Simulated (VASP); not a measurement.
Method: LDA (Ceperley-Alder, Perdew-Zunger), VASP's LDA PAW potentials (set 64) (plane waves; VASP).

The input files of a VASP run:

### KPOINTS
```
kpoints
0
G
  9 9 6
0 0 0
```

**POSCAR**
```
PtTe2
1
    2.0333840661    -3.5219241339     0.0000000000
    2.0333840661     3.5219241339     0.0000000000
    0.0000000000    -0.0000000000     5.1149514748
Te Pt
2 1
Direct
  0.3333330000   0.6666670000   0.2640619261
  0.6666670000   0.3333330000   0.7359380739
  1.0000000000   0.0000000000   1.0000000000
```

### INCAR
```
NSW  =  30
SYSTEM  =  PtTe2
PREC  =  Accurate
SIGMA  =  0.1   ! width (eV)
EDIFFG  =  -0.01   ! ionic stop
LASPH  =  T   ! aspherical one-centre terms
ENCUT  =  520
EDIFF  =  1E-7   ! SCF stop (eV)
LCHARG  =  F
ISIF  =  4   ! ions and shape, fixed volume
LWAVE  =  F
NELM  =  100   ! most electronic steps
ISMEAR  =  1   ! Methfessel-Paxton
IBRION  =  2
LMAXMIX  =  6   ! l cut-off of mixed one-centre charges
ALGO  =  Normal
LREAL  =  F   ! projection in real space or not
```

POTCAR, in this order: Te Pt (LDA.64 set). Program: vasp_std.

Output of the run:

OUTCAR:
```
 ion  position               nearest neighbor table
   1  0.333  0.667  0.264-   3 2.71   3 2.71   3 2.71   2 3.37   2 3.37   2 3.37   2 3.58   2 3.58
                             2 3.58
   2  0.667  0.333  0.736-   3 2.71   3 2.71   3 2.71   1 3.37   1 3.37   1 3.37   1 3.58   1 3.58
                             1 3.58
   3  0.000  0.000  0.000-   1 2.71   2 2.71   2 2.71   1 2.71   2 2.71   1 2.71
  LATTYP: Found a hexagonal cell.
 ALAT       =     4.0667678032
 C/A-ratio  =     1.2577436732
 Subroutine PRICEL returns:
 Original cell was already a primitive cell.
 Subroutine GETGRP returns: Found 12 space group operations
The static configuration has the point symmetry D_3d.
The dynamic configuration has the point symmetry D_3d.
 Subroutine INISYM returns: Found 12 space group operations
 Subroutine IBZKPT returns following result:
 Found     62 irreducible k-points:

 Following reciprocal coordinates:
            Coordinates               Weight
  0.000000  0.000000  0.000000      1.000000
  0.111111  0.000000  0.000000      6.000000
  0.222222  0.000000  0.000000      6.000000
  0.333333  0.000000  0.000000      6.000000
  0.444444  0.000000  0.000000      6.000000
...
```

**OSZICAR**
```
       N       E                     dE             d eps       ncg     rms          rms(c)
DAV:   1     0.107562795683E+03    0.10756E+03   -0.93683E+03  1860   0.125E+03
DAV:   2    -0.122630250885E+02   -0.11983E+03   -0.11682E+03  2414   0.216E+02
DAV:   3    -0.167542436832E+02   -0.44912E+01   -0.44358E+01  2336   0.451E+01
DAV:   4    -0.168103891276E+02   -0.56145E-01   -0.56130E-01  2325   0.547E+00
DAV:   5    -0.168115020790E+02   -0.11130E-02   -0.11129E-02  2407   0.655E-01    0.132E+01
DAV:   6    -0.165180747532E+02    0.29343E+00   -0.23901E+00  1888   0.140E+01    0.849E+00
DAV:   7    -0.164031056772E+02    0.11497E+00   -0.62085E-01  1895   0.804E+00    0.372E+00
DAV:   8    -0.163713879424E+02    0.31718E-01   -0.82218E-02  2084   0.240E+00    0.100E+00
DAV:   9    -0.163692455270E+02    0.21424E-02   -0.86588E-03  2070   0.821E-01    0.560E-01
DAV:  10    -0.163691377342E+02    0.10779E-03   -0.15695E-03  2112   0.287E-01    0.110E-01
DAV:  11    -0.163690756247E+02    0.62110E-04   -0.35968E-04  2056   0.164E-01    0.317E-02
DAV:  12    -0.163690783999E+02   -0.27752E-05   -0.21642E-05  2182   0.334E-02    0.364E-02
DAV:  13    -0.163690773832E+02    0.10167E-05   -0.21887E-06  2070   0.978E-03    0.865E-03
DAV:  14    -0.163690764815E+02    0.90174E-06   -0.36053E-06  1965   0.171E-02    0.220E-03
DAV:  15    -0.163690764934E+02   -0.11897E-07   -0.15873E-07  1049   0.296E-03
   1 F= -.16369076E+02 E0= -.16369168E+02  d E =-.163691E+02
       N       E                     dE             d eps       ncg     rms          rms(c)
DAV:   1    -0.163781879267E+02   -0.91114E-02   -0.46307E-01  1902   0.444E+00    0.562E-01
DAV:   2    -0.163773079625E+02    0.87996E-03   -0.13941E-02  2042   0.837E-01    0.221E-01
DAV:   3    -0.163768644416E+02    0.44352E-03   -0.69211E-04  2410   0.208E-01    0.123E-01
DAV:   4    -0.163767072520E+02    0.15719E-03   -0.38906E-04  2091   0.144E-01    0.573E-02
DAV:   5    -0.163767040279E+02    0.32241E-05   -0.51622E-05  2021   0.607E-02    0.181E-02
DAV:   6    -0.163767038569E+02    0.17101E-06   -0.41932E-06  2273   0.159E-02    0.734E-03
DAV:   7    -0.163767037656E+02    0.91274E-07   -0.40928E-07  1937   0.533E-03
   2 F= -.16376704E+02 E0= -.16376702E+02  d E =-.762727E-02
       N       E                     dE             d eps       ncg     rms          rms(c)
DAV:   1    -0.163811059976E+02   -0.44021E-02   -0.51139E-01  1888   0.465E+00    0.610E-01
DAV:   2    -0.163800702931E+02    0.10357E-02   -0.15507E-02  2063   0.891E-01    0.234E-01
DAV:   3    -0.163795801173E+02    0.49018E-03   -0.78936E-04  2350   0.225E-01    0.129E-01
DAV:   4    -0.163794046233E+02    0.17549E-03   -0.44292E-04  2098   0.153E-01    0.633E-02
DAV:   5    -0.163794004432E+02    0.41801E-05   -0.58852E-05  2021   0.653E-02    0.194E-02
DAV:   6    -0.163794002713E+02    0.17196E-06   -0.47762E-06  2238   0.169E-02    0.807E-03
DAV:   7    -0.163794001657E+02    0.10561E-06   -0.48960E-07  2007   0.588E-03    0.140E-03
DAV:   8    -0.163794001655E+02    0.15689E-09   -0.22938E-08  1028   0.116E-03
   3 F= -.16379400E+02 E0= -.16379314E+02  d E =-.103237E-01
       N       E                     dE             d eps       ncg     rms          rms(c)
DAV:   1    -0.163798396013E+02   -0.43944E-03   -0.16064E-02  1874   0.914E-01    0.971E-02
DAV:   2    -0.163796069942E+02    0.23261E-03   -0.65306E-04  2112   0.202E-01    0.609E-02
DAV:   3    -0.163795617813E+02    0.45213E-04   -0.10279E-04  2210   0.887E-02    0.253E-02
DAV:   4    -0.163795471311E+02    0.14650E-04   -0.39079E-05  2182   0.459E-02    0.171E-02
DAV:   5    -0.163795467010E+02    0.43007E-06   -0.37905E-06  1986   0.140E-02    0.357E-03
DAV:   6    -0.163795466820E+02    0.19029E-07   -0.25719E-07  1495   0.447E-03
   4 F= -.16379547E+02 E0= -.16379471E+02  d E =-.146516E-03
```

### OUTCAR
```
------------------------ aborting loop because EDIFF is reached ----------------------------------------
  FORCE on cell =-STRESS in cart. coord.  units (eV):
  Direction    XX          YY          ZZ          XY          YZ          ZX
  --------------------------------------------------------------------------------------
  Total       -0.8294675     -0.8294673     -0.7910167     -0.0000000      0.0000000      0.0000000
  in kB      -18.1400724    -18.1400690    -17.2991712     -0.0000000      0.0000000      0.0000000
  external PRESSURE =     -17.8597708 kB  Pullay stress =       0.0000000 kB
  volume of cell :       73.26
      direct lattice vectors                 reciprocal lattice vectors
     2.020427735 -3.499483166  0.000000000     0.247472350 -0.142878241  0.000000000
     2.020427735  3.499483166 -0.000000000     0.247472350  0.142878241  0.000000000
    -0.000000000 -0.000000000  5.180762699     0.000000000  0.000000000  0.193021773
  FREE ENERGIE OF THE ION-ELECTRON SYSTEM (eV)
  ---------------------------------------------------
  free  energy   TOTEN  =       -16.3795466820 eV

  energy  without entropy=      -16.3793209567  energy(sigma->0) =      -16.37947144

 reached required accuracy - stopping structural energy minimisation
```
(Selected blocks of OUTCAR.)

**CONTCAR**
```
PtTe2
   1.00000000000000
     2.0204277354511349   -3.4994831658237779    0.0000000000000000
     2.0204277354511349    3.4994831658237779   -0.0000000000000000
    -0.0000000000000000   -0.0000000000000000    5.1807626986995334
  Te              Pt
     2     1
Direct
     0.3333330000000032    0.6666669999999968    0.2589873103708751
     0.6666669999999968    0.3333330000000032    0.7410126896291248
     0.0000000000000000    1.0000000000000000    0.0000000000000000
```

**OUTCAR**
```
 val. band max:        8.5522051946   @ k =   0.0000   0.3333   0.1667

 cond. band min:       8.6183374294   @ k =  -0.2222  -0.4444   0.1667


 Fermi energy:         8.5834166809

 k-point     1 :       0.0000    0.0000    0.0000
  band No.  band energies     occupation
      1      -5.5087      2.00000
      2      -2.0685      2.00000
      3       1.8431      2.00000
      4       2.8110      2.00000
      5       2.8111      2.00000
      6       4.8108      2.00000
      7       4.8108      2.00000
      8       5.9310      2.00000
      9       8.0723      2.00000
     10       8.0723      2.00000
     11       9.5525     -0.00000
     12       9.5526     -0.00000
     13      10.0910     -0.00000
     14      11.1885      0.00000
     15      12.7213      0.00000

 k-point     2 :       0.1111    0.0000    0.0000
  band No.  band energies     occupation
      1      -5.3754      2.00000
      2      -2.1482      2.00000
      3       1.9960      2.00000
      4       2.8837      2.00000
      5       2.9226      2.00000
      6       4.6908      2.00000
      7       4.7481      2.00000
      8       5.7605      2.00000
      9       7.2554      2.00000
     10       7.6770      2.00000
     11       8.8185     -0.00439
     12       9.8680     -0.00000
     13      10.3255     -0.00000
     14      12.0690      0.00000
     15      13.2309      0.00000

 k-point     3 :       0.2222    0.0000    0.0000
  band No.  band energies     occupation
      1      -4.9920      2.00000
      2      -2.3626      2.00000
      3       2.4222      2.00000
      4       3.0794      2.00000
      5       3.1982      2.00000
      6       4.1377      2.00000
      7       4.6251      2.00000
      8       5.2880      2.00000
      9       6.4343      2.00000
     10       6.9234      2.00000
     11       7.7762      2.00000
     12      10.1864     -0.00000
     13      10.4044     -0.00000
     14      12.3814      0.00000
     15      13.8173      0.00000
...
```

Unless said otherwise, spin-orbit coupling is left out, though it shifts the bands of the heavy elements here.

The compound is PtTe2 in the 1T layered structure. This cell is one point of a volume scan, at 1.03 of the reference volume. Symmetry was kept, so distortions that lower it aren't found.
